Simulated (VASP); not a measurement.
# CsK (Pm-3m) in VASP: further runs, part 2 of 2

VASP 6.6.1. The steps go on from the part before.

## 3. Single point, PBEsol

Input file INCAR:

```
SYSTEM = CsK
ALGO = Normal
EDIFF = 1E-7
ENCUT = 520
GGA = PS
ISIF = 2
ISMEAR = -1
LASPH = .True.
LCHARG = .True.
LELF = .True.
LREAL = .False.
LVHAR = .True.
LWAVE = .False.
NBANDS = 16
NELM = 80
PREC = Accurate
SIGMA = 0.05
```

Input file KPOINTS:

```
k-points
0
Gamma
  8 8 8
  0 0 0
```

Input file POSCAR:

```
CsK
1.0
    5.6450000000      0.0000000000      0.0000000000
    0.0000000000      5.6450000000      0.0000000000
    0.0000000000      0.0000000000      5.6450000000
Cs K
1 1
Direct
    0.0000000000      0.0000000000      0.0000000000
    0.5000000000      0.5000000000      0.5000000000
```

Potentials or basis: VASP PAW PBE potentials, release 64 (Cs_sv, K_sv).

Command:

```console
cat potpaw_PBE.64/Cs_sv/POTCAR potpaw_PBE.64/K_sv/POTCAR > POTCAR
mpirun -np 1 vasp_std > vasp.out
```

OUTCAR:

```text
SYSTEM = CsK
   EDIFF = 1E-7
   ENCUT = 520
   GGA = PS
   ISIF = 2
   ISMEAR = -1
   LASPH = .True.
   LREAL = .False.
   NELM = 80
   PREC = Accurate

 ion  position               nearest neighbor table
   1  0.000  0.000  0.000-
   2  0.500  0.500  0.500-

  LATTYP: Found a simple cubic cell.
 ALAT       =     5.6450000000

  Lattice vectors:

 A1 = (   5.6450000000,   0.0000000000,   0.0000000000)
 A2 = (   0.0000000000,   5.6450000000,   0.0000000000)
 A3 = (   0.0000000000,   0.0000000000,   5.6450000000)

Analysis of symmetry for initial positions (statically):
=====================================================================
 Subroutine PRICEL returns:
 Original cell was already a primitive cell.

 Routine SETGRP: Setting up the symmetry group for a
 simple cubic supercell.

 Subroutine GETGRP returns: Found 48 space group operations
 (whereof 48 operations were pure point group operations)
 out of a pool of 48 trial point group operations.

The static configuration has the point symmetry O_h .

Analysis of symmetry for dynamics (positions and initial velocities):
=====================================================================
 Subroutine PRICEL returns:
 Original cell was already a primitive cell.

 Routine SETGRP: Setting up the symmetry group for a
 simple cubic supercell.

 Subroutine GETGRP returns: Found 48 space group operations
 (whereof 48 operations were pure point group operations)
 out of a pool of 48 trial point group operations.

The dynamic configuration has the point symmetry O_h .

 Subroutine INISYM returns: Found 48 space group operations
 (whereof 48 operations are pure point group operations),
 and found     1 'primitive' translations

----------------------------------------------------------------------------------------

                                     Primitive cell

  volume of cell :     179.8837

  direct lattice vectors                    reciprocal lattice vectors
     5.645000000  0.000000000  0.000000000     0.177147919  0.000000000  0.000000000
     0.000000000  5.645000000  0.000000000     0.000000000  0.177147919  0.000000000
     0.000000000  0.000000000  5.645000000     0.000000000  0.000000000  0.177147919

  length of vectors
     5.645000000  5.645000000  5.645000000     0.177147919  0.177147919  0.177147919

  position of ions in fractional coordinates (direct lattice)
     0.000000000  0.000000000  0.000000000
     0.500000000  0.500000000  0.500000000

  ion indices of the primitive-cell ions
   primitive index   ion index
                 1           1
                 2           2

----------------------------------------------------------------------------------------

 KPOINTS: k-points

Automatic generation of k-mesh.
 Grid dimensions read from file:
 generate k-points for:    8    8    8

 Generating k-lattice:

  Cartesian coordinates                     Fractional coordinates (reciprocal lattice)
     0.022143490  0.000000000  0.000000000     0.125000000  0.000000000  0.000000000
     0.000000000  0.022143490  0.000000000     0.000000000  0.125000000  0.000000000
     0.000000000  0.000000000  0.022143490     0.000000000  0.000000000  0.125000000

  Length of vectors
     0.022143490  0.022143490  0.022143490

  Shift w.r.t. Gamma in fractional coordinates (k-lattice)
     0.000000000  0.000000000  0.000000000

 Subroutine IBZKPT returns following result:
 ===========================================

 Found     35 irreducible k-points:

 Following reciprocal coordinates:
            Coordinates               Weight
  0.000000  0.000000  0.000000      1.000000
  0.125000  0.000000  0.000000      6.000000
  0.250000  0.000000  0.000000      6.000000
  0.375000  0.000000  0.000000      6.000000
  0.500000  0.000000  0.000000      3.000000
  0.125000  0.125000  0.000000     12.000000
[... 16 lines left out ...]
  0.375000  0.375000  0.125000     24.000000
  0.500000  0.375000  0.125000     24.000000
 [... further k-points ...]
   k-points           NKPTS =     35   k-points in BZ     NKDIM =     35   number of bands    NBANDS=     16
   number of dos      NEDOS =    301   number of ions     NIONS =      2
   total plane-waves  NPLWV =  74088
   dimension x,y,z NGX =    42 NGY =   42 NGZ =   42
   dimension x,y,z NGXF=    84 NGYF=   84 NGZF=   84
   ions per type =               1   1
   NGX,Y,Z   is equivalent  to a cutoff of  12.37, 12.37, 12.37 a.u.
   NGXF,Y,Z  is equivalent  to a cutoff of  24.74, 24.74, 24.74 a.u.
 SYSTEM =  CsK
   PREC   = accura    normal or accurate (medium, high low for compatibility)
   ISTART =      0    job   : 0-new  1-cont  2-samecut
   ICHARG =      2    charge: 1-file 2-atom 10-const
   ISPIN  =      1    spin polarized calculation?
   LNONCOLLINEAR =      F non collinear calculations
   LSORBIT =      F    spin-orbit coupling
   LASPH  =      T    aspherical Exc in radial PAW
   ENCUT  =  520.0 eV  38.22 Ry    6.18 a.u.  10.50 10.50 10.50*2*pi/ulx,y,z
   NELM   =     80;   NELMIN=  2; NELMDL= -5     # of ELM steps
   EDIFF  = 0.1E-06   stopping-criterion for ELM
   LREAL  =      F    real-space projection
   EDIFFG = 0.1E-05   stopping-criterion for IOM
   NSW    =      0    number of steps for IOM
   IBRION =     -1    ionic relax: 0-MD 1-quasi-New 2-CG
   NFREE  =      0    steps in history (QN), initial steepest desc. (CG)
   ISIF   =      2    stress and relaxation
   ISYM   =      2    0-nonsym 1-usesym 2-fastsym
   POTIM  = 0.5000    time-step for ionic-motion
   TEBEG  =    0.0;   TEEND  =   0.0 temperature during run
   PSTRESS=    0.0 pullay stress
   NELECT =      18.0000    total number of electrons
   NUPDOWN=      -1.0000    fix difference up-down
   EMIN   =  10.00;   EMAX   =-10.00  energy-range for DOS
   EFERMI =   0.00;   METHOD = LEGACY
   ISMEAR =    -1;   SIGMA  =   0.05  broadening in eV -4-tet -1-fermi 0-gaus
   EFERMI_NEDOS =   21; number of points for ismear=-14 and -15
   IALGO  =     38    algorithm
   IMIX   =      4    mixing-type and parameters
     AMIX     =   0.40;   BMIX     =  1.00
     AMIX_MAG =   1.60;   BMIX_MAG =  1.00
  volume/ion in A,a.u.               =      89.94       606.96
  Fermi-wavevector in a.u.,A,eV,Ry     =   0.760038  1.436263  7.859502  0.577657
  Thomas-Fermi vector in A             =   1.858966
   LORBIT       =      0    0 simple, 1 ext, 2 COOP (PROOUT), +10 PAW based schemes
   GGA     = PS    functional components
   LHFCALC =     F    Hartree Fock is set to
   AEXX    =    0.0000 exact exchange contribution
   IVDW    =     0    specifies the selected vdW correction
   LEPSILON=     F    determine dielectric tensor
   LRPA    =     F    only Hartree local field effects (RPA)
 non-spin polarized calculation
  energy-cutoff  :      520.00
  volume of cell :      179.88
 maximum number of plane-waves:      4945
 NGX is ok and might be reduce to    42
   NGX = 21   NGY = 21   NGZ = 21

 number of electron      18.0000006 magnetization

 Free energy of the ion-electron system (eV)
  ---------------------------------------------------
  ext. energy  EPLUGINS =         0.00000000
  ---------------------------------------------------
  free energy    TOTEN  =        -2.07573687 eV

  energy without entropy =       -2.06393428  energy(sigma->0) =       -2.06983558

 E-fermi :   0.2340     XC(G=0):  -5.6918

 val. band max:        0.1620040648   @ k =   0.5000   0.5000   0.0000
 cond. band min:       0.2414870934   @ k =   0.5000   0.5000   0.1250
 fundamental gap:      0.0794830286
 Fermi energy:         0.2339899968

 k-point     1 :       0.0000    0.0000    0.0000
  band No.  band energies     occupation
      1     -31.8344      2.00000
      2     -23.4382      2.00000
      3     -15.3744      2.00000
      4     -15.3744      2.00000
      5     -15.3744      2.00000
      6     -10.2084      2.00000
[... 8 lines left out ...]
     15       3.5231      0.00000
     16       3.5231      0.00000
[... 419 lines left out ...]
 k-point    24 :       0.5000    0.3750    0.1250
  band No.  band energies     occupation
      1     -31.8343      2.00000
      2     -23.4356      2.00000
      3     -15.3787      2.00000
      4     -15.3780      2.00000
      5     -15.3743      2.00000
      6     -10.2574      2.00000
[... 8 lines left out ...]
     15       4.0448      0.00000
     16       4.1898      0.00000

 [... further k-points ...]

------------------------ aborting loop because EDIFF is reached ----------------------------------------

  FORCE on cell =-STRESS in cart. coord.  units (eV):
  Direction    XX          YY          ZZ          XY          YZ          ZX
  --------------------------------------------------------------------------------------
  -------------------------------------------------------------------------------------
  Total       -0.0621427     -0.0621427     -0.0621427     -0.0000000     -0.0000000      0.0000000
  in kB       -0.5534886     -0.5534886     -0.5534886     -0.0000000     -0.0000000      0.0000000
  external PRESSURE =      -0.5534886 kB  Pullay stress =       0.0000000 kB

 VOLUME and BASIS-vectors are now :
 -----------------------------------------------------------------------------
  energy-cutoff  :      520.00
  volume of cell :      179.88
      direct lattice vectors                 reciprocal lattice vectors
     5.645000000  0.000000000  0.000000000     0.177147919  0.000000000  0.000000000
     0.000000000  5.645000000  0.000000000     0.000000000  0.177147919  0.000000000
     0.000000000  0.000000000  5.645000000     0.000000000  0.000000000  0.177147919

 POSITION                                       TOTAL-FORCE (eV/Angst)
 -----------------------------------------------------------------------------------
      0.00000      0.00000      0.00000         0.000000      0.000000      0.000000
      2.82250      2.82250      2.82250         0.000000      0.000000      0.000000
 -----------------------------------------------------------------------------------
    total drift:                                0.000000     -0.000000     -0.000000

  FREE ENERGIE OF THE ION-ELECTRON SYSTEM (eV)
  ---------------------------------------------------
  free  energy   TOTEN  =        -2.0757368703 eV

  energy  without entropy=       -2.0639342817  energy(sigma->0) =       -2.06983558
```

OSZICAR:

```text
N       E                     dE             d eps       ncg     rms          rms(c)
DAV:   1     0.114260922975E+03    0.11426E+03   -0.70124E+03  1120   0.878E+02
DAV:   2     0.110333636622E+02   -0.10323E+03   -0.99645E+02  1496   0.198E+02
DAV:   3    -0.112889329217E+01   -0.12162E+02   -0.12096E+02  1472   0.570E+01
DAV:   4    -0.207298836999E+01   -0.94410E+00   -0.94385E+00  2040   0.118E+01
DAV:   5    -0.207766334476E+01   -0.46750E-02   -0.46748E-02  1544   0.844E-01    0.131E+00
DAV:   6    -0.207577052487E+01    0.18928E-02   -0.46742E-03  1872   0.402E-01    0.877E-01
DAV:   7    -0.207569346400E+01    0.77061E-04   -0.76307E-03  1648   0.486E-01    0.907E-02
DAV:   8    -0.207571641398E+01   -0.22950E-04   -0.55505E-04  1688   0.155E-01    0.382E-02
DAV:   9    -0.207573476732E+01   -0.18353E-04   -0.61803E-05  1696   0.512E-02    0.169E-02
DAV:  10    -0.207573802962E+01   -0.32623E-05   -0.32584E-05  1600   0.318E-02    0.723E-03
DAV:  11    -0.207573746310E+01    0.56651E-06   -0.14523E-06  1504   0.563E-03    0.376E-03
DAV:  12    -0.207573699813E+01    0.46497E-06   -0.79515E-08  1296   0.203E-03    0.130E-03
DAV:  13    -0.207573683931E+01    0.15882E-06   -0.36765E-08  1104   0.128E-03    0.259E-04
DAV:  14    -0.207573687031E+01   -0.31006E-07   -0.91874E-09  1032   0.533E-04
   1 F= -.20757369E+01 E0= -.20698356E+01  d E =-.118026E-01
```

stdout:

```text
POSCAR found type information on POSCAR CsK
 POSCAR found :  2 types and       2 ions
 scaLAPACK will be used
 -----------------------------------------------------------------------------
|                                                                             |
|                                                                             |
|     You enforced a specific xc type in the INCAR file but a different       |
|     I HOPE YOU KNOW WHAT YOU ARE DOING!                                     |
|                                                                             |
 -----------------------------------------------------------------------------

 LDA part: xc-table for (Slater+PW92), standard interpolation
 POSCAR, INCAR and KPOINTS ok, starting setup
 FFT: planning ... GRIDC
 FFT: planning ... GRID_SOFT
 FFT: planning ... GRID
 WAVECAR not read
 entering main loop
```

Run time: 2.7 min. Hardware: 1 thread of Intel Xeon 8259CL, shared host; peak memory 0.3 GiB.

Results:

- Free energy: -2.0757 eV
- Pressure: -0.1 GPa
- Band gap on the k mesh: zero (bands 9 and 10 overlap by 1.22 eV)

Levels at points of the mesh, in eV from the Fermi level:
```tsv
k point	band 6	band 7	band 8	band 9	band 10	band 11	band 12	band 13
(0.00, 0.00, 0.00)	-10.44	-10.44	-10.44	-1.91	1.02	1.02	3.27	3.27
(0.50, 0.00, 0.00)	-10.50	-10.44	-10.44	-0.59	-0.48	1.76	2.36	2.36
(0.50, 0.50, 0.00)	-10.49	-10.49	-10.43	-0.07	0.47	0.87	0.87	2.28
(0.50, 0.50, 0.50)	-10.49	-10.49	-10.49	0.74	0.74	0.74	1.84	1.84
```

Caveat: the PAW data sets were made with another functional, which shifts forces and pressure a little; spin-orbit coupling is left out, which moves the levels of the heavy elements.

The gap in the log of VASP goes by the Fermi energy; the results here count the filled bands.